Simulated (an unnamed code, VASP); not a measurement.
## BeBi3 in two plane-wave programs

Aim: how closely do two programs agree when they are given the same cell, functional and k mesh? The cell is generated by rule, not measured, and may not be a known phase. Of the first pair: The two relaxations start from unlike cells of this crystal (the structure described is the unnamed code's start), so only their ends are compared.

Program: the unnamed code. Level of theory: plane waves, with VASP 6.6.1 beside it; PBEsol. Results are calculated unless marked as measured.

## (1) Set-up

Symmetry: Pm-3m, No. 221, cubic system. Conventional cell: a = 4.446 Å, b = 4.446 Å, c = 4.446 Å, α = 90.00°, β = 90.00°, γ = 90.00°. Nearest to Be lie 12 Bi at 3.14 Å. Nearest to Bi lie 8 Bi at 3.14 Å and 4 Be at 3.14 Å. Farther neighbours are not listed.

Structure file:

```cif
data_structure
_symmetry_space_group_name_H-M 'P 1'
_symmetry_Int_Tables_number 1
_cell_length_a 4.4457
_cell_length_b 4.4457
_cell_length_c 4.4457
_cell_angle_alpha 90.000
_cell_angle_beta 90.000
_cell_angle_gamma 90.000
_cell_volume 87.86
loop_
_atom_site_label
_atom_site_type_symbol
_atom_site_fract_x
_atom_site_fract_y
_atom_site_fract_z
_atom_site_occupancy
Be1 Be 0.00000 0.00000 0.00000 1
Bi2 Bi 0.50000 0.50000 0.00000 1
Bi3 Bi 0.50000 0.00000 0.50000 1
Bi4 Bi 0.00000 0.50000 0.50000 1
```

## (2) the unnamed code: relaxation of cell and atoms, PBEsol, pair 1

Unnamed-code runs on norm-conserving files, of PseudoDojo where its log says so.

The relaxed volume is the usual yardstick between codes: in a stiff, nearly cubic crystal its relative difference is about their pressure difference at one cell divided by the bulk modulus.

The input, input.yaml:

```yaml
crystal:
  lattice:
    - [4.44566, 0.0, 0.0]
    - [0.0, 4.44566, 0.0]
    - [0.0, 0.0, 4.44566]
  atoms:
    - { symbol: Be, position: [0.0, 0.0, 0.0] }
    - { symbol: Bi, position: [0.5, 0.5, 0.0] }
    - { symbol: Bi, position: [0.5, 0.0, 0.5] }
    - { symbol: Bi, position: [0.0, 0.5, 0.5] }
kpoints:
  mp_grid: { grid: [4, 4, 4] }
hamiltonian:
  xc: pbesol
  pseudopotentials: { kind: nc }
scf:
  occupations: { method: gaussian, width: 0.1 }
output:
  forces: true
  stress: true
  eigenvalues: true
relax:
  adjacent_minimum: "off"
  f_tol: 0.05
  max_steps: 80
  cell: { stress_tol: 0.5 }
```

The run is started by

```sh
$ dft run input.yaml --threads 8 --pin off --max-ram 14336MiB --backend cpu --events-out ev --progress --plain --runs-dir out
```

Numbers of over 12 decimals in the logs are rounded to 6 here.

What it wrote:

```text
The last accepted step is kept in <dir> (removed where the run ends without a failure and the disk answers)
Engine: dft, aarch64-unknown-linux-gnu
Pseudopotentials: kind: nc
Pseudopotential: Be, nc, valence charge 4, recommended cutoff 1197.300995 eV (normal), Be.nc.paw (PseudoDojo's, or run here from an input of PseudoDojo's: the run reads no file of this project's for it)
Pseudopotential: Bi, nc, valence charge 15, recommended cutoff 897.975746 eV (normal), Bi.nc.paw (PseudoDojo's, or run here from an input of PseudoDojo's: the run reads no file of this project's for it)
Functional definition: PBEsol
  exchange = pbesol_x
  correlation = pbesol_c
Crystal: 4 atoms, lattice volume = 87.864 Å³
Basis set: ecut = 1197.300995 eV, 8289 PW (Γ), exchange–correlation on 108×108×108 points (8 copies of the dense FFT grid, shifted against one another)
Bands: 30, of which v1, the nominal top of the filled ones, is band 25 counted from 1 (24 counted from 0)
Symmetry: 48 space group operations
Space group: Pm-3m (ITA 221), of the structure as read, at distance tolerance 4.4e-5 Å
k-points: 10 of 64
Non-local potential: Be, projectors of the file, l = 0: 2, l = 1: 2
Non-local potential: Bi, projectors of the file, l = 0: 2, l = 1: 2, l = 2: 2, l = 3: 2
Initial density: superposition of atomic densities (chi_scale 0.1, normalization cell, long waves kept (reshape's long-wave potential 0.00 eV rms))
Initial wavefunctions: pseudopotential atomic-orbital guess
Functional: x = pbesol(κ = 0.804, μ = 0.123457), c = pbesol(β = 0.046)
SCF iter   1: F=—  HF=-7042.704309 eV  |F-HF|=—  |Δ(HF+E_count)|=         —  Δρ=1.73e-2  dr2=8.89e-1  ethr=3.10e-3  ⟨swp⟩=6.3  Hψ=1270  notcnv=0
preconditioner: auto → Kerker (q_TF=auto, 2.475 Å⁻¹)  [metal: Δε(μ)=0.115 eV  Ē_g=19.089 eV  σ=0.100 eV  W_gap=0.46  n_scr=26 (ndim 8)  ℏωp=27.2 eV  f_vac=0.000  D(μ)=5.55/eV (n_scr^D=56)]
SCF iter   2: F=—  HF=-7042.536454 eV  |F-HF|=—  |Δ(HF+E_count)|=   1.68e-1  Δρ=1.11e-2  dr2=3.69e-1  ethr=1.81e-3  ⟨swp⟩=2.2  Hψ=399  notcnv=0  defer=4
SCF iter   3: F=—  HF=-7042.424913 eV  |F-HF|=—  |Δ(HF+E_count)|=   1.12e-1  Δρ=1.63e-3  dr2=3.79e-3  ethr=7.53e-4  ⟨swp⟩=2.9  Hψ=431  notcnv=0  defer=6
SCF iter   4: F=—  HF=-7042.425250 eV  |F-HF|=—  |Δ(HF+E_count)|=   3.37e-4  Δρ=8.73e-4  dr2=1.80e-3  ethr=7.73e-6  ⟨swp⟩=2.0  Hψ=435  notcnv=0  defer=8
SCF iter   5: F=—  HF=-7042.424895 eV  |F-HF|=—  |Δ(HF+E_count)|=   3.55e-4  Δρ=2.46e-4  dr2=1.71e-4  ethr=3.68e-6  ⟨swp⟩=1.7  Hψ=308  notcnv=0  defer=8
SCF iter   6: F=—  HF=-7042.424856 eV  |F-HF|=—  |Δ(HF+E_count)|=   3.91e-5  Δρ=6.68e-5  dr2=4.57e-6  ethr=3.49e-7  ⟨swp⟩=2.0  Hψ=353  notcnv=0  defer=8
SCF iter   7: F=—  HF=-7042.425075 eV  |F-HF|=—  |Δ(HF+E_count)|=   2.19e-4  Δρ=2.03e-5  dr2=3.71e-7  ethr=9.32e-9  ⟨swp⟩=2.4  Hψ=532  notcnv=0  defer=7
SCF iter   8: F=-7042.425075 eV  HF=-7042.425075 eV  |F-HF|=6.37e-9  |Δ(HF+E_count)|=   9.01e-8  Δρ=2.59e-6  dr2=8.91e-9  ethr=2.04e-10  ⟨swp⟩=10.0  Hψ=1468  notcnv=0
SCF 1 converged in 8 iterations: F = -7042.425075 eV  dr2 = 8.91e-9
relax step   1: F+E_penalty+E_count = -7042.42507517 eV  Δ(F+E_penalty+E_count) = +0.000e0 eV  max|allowed force component| = 1.689e-28 eV/Å  Δτ_max = 0.0000 Å  P = +16.623 GPa  Ω = 87.864 Å³  (8 SCF iters, dr2 threshold 1.00e-7 eV, accepted)
[...]
relax step   2: F+E_penalty+E_count = -7043.21613636 eV  Δ(F+E_penalty+E_count) = -7.911e-1 eV  max|allowed force component| = 3.111e-29 eV/Å  Δτ_max = 0.0000 Å  P = +3.645 GPa  Ω = 101.350 Å³  energy of the carried Pulay correction = -4.057e-4 eV  (7 SCF iters, dr2 threshold 4.00e-7 eV, accepted)
[...]
relax step   3: F+E_penalty+E_count = -7043.27611078 eV  Δ(F+E_penalty+E_count) = -5.997e-2 eV  max|allowed force component| = 5.422e-29 eV/Å  Δτ_max = 0.0000 Å  P = +0.674 GPa  Ω = 105.909 Å³  energy of the carried Pulay correction = -5.302e-4 eV  (5 SCF iters, dr2 threshold 4.00e-7 eV, accepted)
[...]
relax step   4: F+E_penalty+E_count = -7043.27851938 eV  Δ(F+E_penalty+E_count) = -2.409e-3 eV  max|allowed force component| = 9.926e-29 eV/Å  Δτ_max = 0.0000 Å  P = +0.048 GPa  Ω = 107.000 Å³  energy of the carried Pulay correction = -5.591e-4 eV  (4 SCF iters, dr2 threshold 4.00e-7 eV, accepted)
[...]
relax step   5: F+E_penalty+E_count = -7043.28328682 eV  Δ(F+E_penalty+E_count) = -4.767e-3 eV  max|allowed force component| = 3.458e-29 eV/Å  Δτ_max = 0.0000 Å  P = +0.148 GPa  Ω = 107.000 Å³  stress off target by 1.48e-1 GPa  SCF on the basis re-selected at this cell (its energy is not comparable with the rows above)  (4 SCF iters)
basis re-selected at this cell: Δ(F+E_penalty+E_count) = -4.767e-3 eV, ΔP = +0.100 GPa vs the last step (what re-selecting the basis moved, of the pressure what is left beyond the Pulay correction that the steps carried, after the strain that the cell walked since its last selection, with what the two solves' SCF thresholds leave and, on support functions, any second-order correction that the steps lacked; it is no m [...]
SCF converged after 4 iterations
Free energy (F): -7043.283287 eV
Harris-Foulkes:  -7043.283287 eV  (|F-HF|=1.77e-9)
Internal energy: -7043.249055 eV  (E = F + TS)
E sigma→0 (E₀):  -7043.266171 eV
Entropy (-TS):   -0.034232 eV (-8.558 meV/atom)
Fermi energy:    10.834055 eV
--- Per-component energies (eV) ---
  E_band       = -449.667013
  E_kinetic    = 3421.943339
  E_local      = -4071.622310  (includes V_loc(G=0)·N_el)
  E_nonlocal   = -1528.407800
  E_hartree    = 1414.301969
  E_xc         = -1795.463385
  E_vxc        = -1100.184893  (∫ρ·V_xc dr)
  E_ewald      = -4484.000868
  E_smearing   = -0.034232  (= −TS)
  E_closure    = 0.000000  (closes the sum)
  Σ components = -7043.283287   (vs F -7043.283287, Δ=0.00e0)
--- Forces (eV/Å), atoms counted from 1 ---
  atom   1  Be     0.00000000     0.00000000    -0.00000000
  atom   2  Bi     0.00000000    -0.00000000    -0.00000000
  atom   3  Bi     0.00000000    -0.00000000     0.00000000
  atom   4  Bi     0.00000000     0.00000000    -0.00000000
  max |Σ_I F_I| component: 3.23e-29 eV/Å
--- Stress (GPa, compression-positive) ---
        0.148048       0.000000      -0.000000
        0.000000       0.148048      -0.000000
       -0.000000      -0.000000       0.148048
  P = ⅓ Tr σ = 0.1480 GPa (1.480 kbar)
--- Band table (eV; the first three rows and the last of 10) ---
  k-point 0: bands = [... 21 lower, 6.6929, 9.3020, 11.9810, 11.9810, 11.9810, 12.8066, 12.8066, 12.8066, ... 1 higher]
  k-point 1: bands = [... 21 lower, 7.2862, 10.4287, 10.8262, 10.8262, 10.8832, 11.6189, 12.9227, 12.9227, ... 1 higher]
  k-point 2: bands = [... 21 lower, 8.0317, 9.3258, 9.3258, 10.1564, 10.2813, 13.1247, 13.7313, 13.7313, ... 1 higher]
  k-point 9: bands = [... 21 lower, 6.1523, 6.1523, 8.6009, 15.1765, 15.1765, 15.7243, 15.7243, 15.7243, ... 1 higher]
--- Relaxed structure (4 steps of the walk, 4 accepted, 1 SCFs on fresh bases) ---
  F+E_penalty+E_count = -7043.28328682 eV   max|allowed force component| = 3.458e-29 eV/Å   (the final SCF, on the basis selected at the relaxed cell)
  cell:  # Å, volume = 106.9999 Å³
    - [4.747457, 0, 0]
    - [0, 4.747457, 0]
    - [0, 0, 4.747457]
  atoms:
    - { symbol: Be, position: [0, 0, 0] }
    - { symbol: Bi, position: [0.5, 0.5, 0] }
    - { symbol: Bi, position: [0.5, 0, 0.5] }
    - { symbol: Bi, position: [0, 0.5, 0.5] }
```

The job ended after 4.5 s (8 threads of Arm Neoverse V2, shared host; peak memory 0.99 GiB).

## (3) VASP: relaxation of cell and atoms, PBEsol, pair 1

Its own start cell and the same functional, mesh and smearing now go to VASP, with its own data sets.

Lines of VASP's logs that name or quote its potential files are left out.

The input, INCAR:

```
SYSTEM = BeBi3
PREC = Accurate
ENCUT = 600
EDIFF = 1E-07
NELM = 120
ISMEAR = 0
SIGMA = 0.1
LREAL = .FALSE.
ALGO = Normal
GGA = PS
NBANDS = 29
LORBIT = 11
LWAVE = .FALSE.
LCHARG = .FALSE.
ISIF = 3
IBRION = 2
NSW = 80
EDIFFG = -0.005
LASPH = .TRUE.
GGA_COMPAT = .FALSE.
NELMIN = 4
KPAR = 2
```

The input, POSCAR:

```
BeBi3
1.0
    4.7520494414      0.0000000000      0.0000000000
    0.0000000000      4.7520494414      0.0000000000
    0.0000000000      0.0000000000      4.7520494414
Be Bi
1 3
Direct
    0.0000000000      0.0000000000      0.0000000000
    0.5000000000      0.5000000000      0.0000000000
    0.5000000000      0.0000000000      0.5000000000
    0.0000000000      0.5000000000      0.5000000000
```

The input, KPOINTS:

```
Automatic mesh
0
Gamma
4 4 4
0 0 0
```

PAW data sets: Be and Bi_d (PBE family, release 64).

The run is started by

```sh
$ mpirun -np 2 vasp_std
```

What it wrote:

```text
[banner, memory and clock lines left out]
running    2 mpi-ranks, on    1 nodes
 distrk:  each k-point on    1 cores,    2 groups
 distr:  one band on    1 cores,    1 groups

 POSCAR found type information on POSCAR BeBi
 POSCAR found :  2 types and       4 ions
|                                                                             |
|               ----> ADVICE to this user running VASP <----                  |
|                                                                             |
|     You enforced a specific xc type in the INCAR file but a different       |
|     [... a line on the potential file left out ...]
|     I HOPE YOU KNOW WHAT YOU ARE DOING!                                     |
|                                                                             |

 LDA part: xc-table for (Slater+PW92), standard interpolation
 POSCAR, INCAR and KPOINTS ok, starting setup
 FFT: planning ... GRIDC
 FFT: planning ... GRID_SOFT
 FFT: planning ... GRID
 WAVECAR not read
 entering main loop
       N       E                     dE             d eps       ncg     rms          rms(c)
DAV:   1     0.534969104634E+03    0.53497E+03   -0.26531E+04   580   0.212E+03
DAV:   2     0.386821310364E+02   -0.49629E+03   -0.48600E+03   580   0.548E+02
DAV:   3    -0.122185095666E+02   -0.50901E+02   -0.49473E+02   694   0.190E+02
DAV:   4    -0.144106067997E+02   -0.21921E+01   -0.21704E+01   661   0.411E+01
DAV:   5    -0.145209733164E+02   -0.11037E+00   -0.11028E+00   844   0.821E+00    0.940E-01
DAV:   6    -0.144953468458E+02    0.25626E-01   -0.65377E-02   748   0.241E+00    0.544E-01
DAV:   7    -0.144900639880E+02    0.52829E-02   -0.11940E-02   656   0.991E-01    0.261E-01
DAV:   8    -0.144891418114E+02    0.92218E-03   -0.27139E-03   759   0.452E-01    0.765E-02
DAV:   9    -0.144890924203E+02    0.49391E-04   -0.34401E-04   681   0.238E-01    0.831E-03
DAV:  10    -0.144890934240E+02   -0.10037E-05   -0.13463E-05   875   0.274E-02    0.491E-03
DAV:  11    -0.144890928444E+02    0.57959E-06   -0.48219E-07   624   0.573E-03    0.376E-04
DAV:  12    -0.144890928377E+02    0.67212E-08   -0.40643E-08   429   0.234E-03
   1 F= -.14489093E+02 E0= -.14471961E+02  d E =-.144891E+02
 curvature:   0.00 expect dE= 0.000E+00 dE for cont linesearch  0.000E+00
 trial: gam= 0.00000 g(F)=  0.000E+00 g(S)=  0.477E-04 ort = 0.000E+00 (trialstep = 0.100E+01)
 search vector abs. value=  0.477E-04
 bond charge predicted
       N       E                     dE             d eps       ncg     rms          rms(c)
DAV:   1    -0.144900783009E+02   -0.98546E-03   -0.27384E-02   727   0.218E+00    0.159E-01
DAV:   2    -0.144892555067E+02    0.82279E-03   -0.17171E-03   709   0.546E-01    0.671E-02
DAV:   3    -0.144891122465E+02    0.14326E-03   -0.47866E-04   759   0.261E-01    0.841E-03
DAV:   4    -0.144891091559E+02    0.30906E-05   -0.22500E-05   800   0.480E-02    0.446E-03
DAV:   5    -0.144891082949E+02    0.86096E-06   -0.12074E-06   550   0.567E-03    0.247E-03
DAV:   6    -0.144891068719E+02    0.14230E-05   -0.15174E-06   626   0.736E-03    0.593E-04
DAV:   7    -0.144891072814E+02   -0.40950E-06   -0.18518E-07   534   0.244E-03    0.145E-04
DAV:   8    -0.144891072933E+02   -0.11890E-07   -0.77707E-09   345   0.105E-03
   2 F= -.14489107E+02 E0= -.14471952E+02  d E =-.144556E-04
 trial-energy change:   -0.000014  1 .order   -0.000014   -0.000048    0.000019
 step:   0.7171(harm=  0.7171)  dis= 0.00000  next Energy=   -14.489110 (dE=-0.171E-04)
 reached required accuracy - stopping structural energy minimisation
```

Parts of OUTCAR (step 3):

```text
ion  position               nearest neighbor table
   1  0.000  0.000  0.000-
   2  0.500  0.500  0.000-   3 3.36   4 3.36   3 3.36   4 3.36   3 3.36   3 3.36   4 3.36   4 3.36

  LATTYP: Found a simple cubic cell.
 ALAT       =     4.7520494414

 Subroutine GETGRP returns: Found 48 space group operations
 (whereof 48 operations were pure point group operations)

The static configuration has the point symmetry O_h .

 Found     10 irreducible k-points:

   k-points           NKPTS =     10   k-points in BZ     NKDIM =     10   number of bands    NBANDS=     29

   dimension x,y,z NGX =    40 NGY =   40 NGZ =   40
   dimension x,y,z NGXF=    80 NGYF=   80 NGZF=   80

   ENCUT  =  600.0 eV  44.10 Ry    6.64 a.u.   9.49  9.49  9.49*2*pi/ulx,y,z

   NELECT =      47.0000    total number of electrons

 k-points in reciprocal lattice and weights: Automatic mesh
   0.00000000  0.00000000  0.00000000       0.016
   0.25000000  0.00000000  0.00000000       0.094
   0.50000000  0.00000000  0.00000000       0.047
   0.25000000  0.25000000  0.00000000       0.188
   0.50000000  0.25000000  0.00000000       0.188
   0.50000000  0.50000000  0.00000000       0.047
   0.25000000  0.25000000  0.25000000       0.125
   0.50000000  0.25000000  0.25000000       0.188
   0.50000000  0.50000000  0.25000000       0.094
   0.50000000  0.50000000  0.50000000       0.016

 average (electrostatic) potential at core
       1 -33.9923       2-103.5593       3-103.5593       4-103.5593

 E-fermi :   7.1664

 k-point     1 :       0.0000    0.0000    0.0000
  band No.  band energies     occupation
    ...
     18      -2.0156      2.00000
     19       3.0428      2.00000
     20       3.0428      2.00000
     21       3.0428      2.00000
     22       5.6336      2.00000
     23       8.3087      0.00000
     24       8.3087      0.00000
     25       8.3087      0.00000
     26       9.1378      0.00000
     27       9.1378      0.00000
    ...

 k-point     2 :       0.2500    0.0000    0.0000
  band No.  band energies     occupation
    ...
     20       3.4985      2.00000
     21       3.6259      2.00000
     22       6.7560      2.00000
     23       7.1598      1.07540
     24       7.1598      1.07540
     25       7.2163      0.48072
     26       7.9535      0.00000
     27       9.2508      0.00000
     28       9.2508      0.00000
     29      12.2479      0.00000

 k-point     3 :       0.5000    0.0000    0.0000
  band No.  band energies     occupation
    ...
     21       4.3756      2.00000
     22       5.6654      2.00000
     23       5.6654      2.00000
     24       6.4929      2.00000
     25       6.6164      2.00000
     26       9.4478      0.00000
     27      10.0535      0.00000
     28      10.0535      0.00000
     29      10.2794      0.00000

  Total       -0.0143196     -0.0143196     -0.0143196     -0.0000000      0.0000000     -0.0000000
  in kB       -0.2135148     -0.2135148     -0.2135148     -0.0000000      0.0000000     -0.0000000
  external PRESSURE =      -0.2135148 kB  Pullay stress =       0.0000000 kB

  energy-cutoff  :      600.00
  volume of cell :      107.45
      direct lattice vectors                 reciprocal lattice vectors
     4.754130227  0.000000000  0.000000000     0.210343418 -0.000000000 -0.000000000
     0.000000000  4.754130227 -0.000000000     0.000000000  0.210343418 -0.000000000
     0.000000000  0.000000000  4.754130227     0.000000000  0.000000000  0.210343418

 POSITION                                       TOTAL-FORCE (eV/Angst)
 -----------------------------------------------------------------------------------
      0.00000      0.00000      0.00000         0.000000      0.000000      0.000000
      2.37707      2.37707     -0.00000        -0.000000     -0.000000      0.000000
      2.37707      0.00000      2.37707         0.000000      0.000000      0.000000
      0.00000      2.37707      2.37707         0.000000      0.000000      0.000000
 -----------------------------------------------------------------------------------
    total drift:                               -0.000000     -0.000000     -0.000000

  FREE ENERGIE OF THE ION-ELECTRON SYSTEM (eV)
  ---------------------------------------------------
  free  energy   TOTEN  =       -14.4891072933 eV

  energy  without entropy=      -14.4547976529  energy(sigma->0) =      -14.47195247

 reached required accuracy - stopping structural energy minimisation

 total charge
# of ion       s       p       d       tot
------------------------------------------
    1        0.441   0.228   0.000   0.669
    2        1.564   1.266   9.929  12.758
    3        1.564   1.266   9.929  12.758
    4        1.564   1.266   9.929  12.758
--------------------------------------------------
tot          5.133   4.026  29.786  38.944

[... 3 further parts left out ...]
```

CONTCAR:

```
BeBi3
   1.00000000000000
     4.7541302270162138    0.0000000000000000    0.0000000000000000
     0.0000000000000000    4.7541302270162138   -0.0000000000000000
     0.0000000000000000    0.0000000000000000    4.7541302270162138
  Be              Bi
     1     3
Direct
     0.0000000000000000    0.0000000000000000    0.0000000000000000
     0.5000000000000000    0.5000000000000000    0.0000000000000000
     0.5000000000000000    0.0000000000000000    0.5000000000000000
     0.0000000000000000    0.5000000000000000    0.5000000000000000
```

The run keeps the 48 symmetry operations of its start, so it cannot find a distortion of lower symmetry.

## (4) Comparison

Known differences besides the potentials themselves: the data sets hold 49 valence electrons in the unnamed code (on norm-conserving files, of PseudoDojo where its log says so) and 47 in VASP; the cutoff is 1197.3 eV in the unnamed code and 600 eV in VASP; the unnamed code adds a Pulay correction to the stress that steers its cell, VASP none. Total energies have different zeros and are not compared.

Both answers:

| quantity | unnamed code | VASP | difference |
| --- | --- | --- | --- |
| volume (Å³) | 107.00 | 107.45 | -0.42 % |
| edge a after relaxation, in the typed setting (Å) | 4.747 | 4.754 | -0.14 % |

[end of part 1 of 2]

[Lines on the potential files, build, host, timing and source positions are cut from VASP's logs without a mark.]

[Logs are printed without paths, hosts, clocks, repeated set-up lines and the standing remarks that a program may print on its own settings, such as how far it seeks lower states.]

[Hosts, paths, dates, database ids (printed as entryN), source tags and the programs' standing remarks are cut or masked in the printed files.]

[VASP runs that did not converge can be left out without a line of their own.]
